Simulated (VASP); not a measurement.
## SiRh (space group P2_13): computed properties

Method: r2SCAN meta-GGA, VASP's PBE PAW potentials (set 64) (plane waves; VASP 6.6.1).

| Property | Result |
|---|---|
| space group | P2_13 (198) |
| cell | a = 4.6822 Å, b = 4.6822 Å, c = 4.6822 Å, α = 90.00°, β = 90.00°, γ = 90.00° |
| volume per atom | 12.83 Å³/atom |
| band gap (over mesh and band path) | none (metal, semimetal or under 0.01 eV) |
| density | 8.48 g/cm³ |

RhSi is modelled in the cubic space group P2₁3 (No. 198), Pearson symbol cP8. Lattice parameters: a = b = c = 4.6822 Å, α = β = γ = 90.00°. Si on 4a is coordinated by 7 Rh at 2.482–2.524 Å. Rh on 4a is surrounded by 7 Si at 2.482–2.524 Å and 6 Rh at 2.891 Å. (Neighbours: up to the widest gap in distance over summed covalent radii, below 1.35, at either atom; cation-cation and far metal-metal contacts left out.)

The structure comes from a computed database's SiRh entry (P2_13); how it stands against other phases isn't given here. It was relaxed first. Symmetry was kept, so distortions that lower it aren't found.
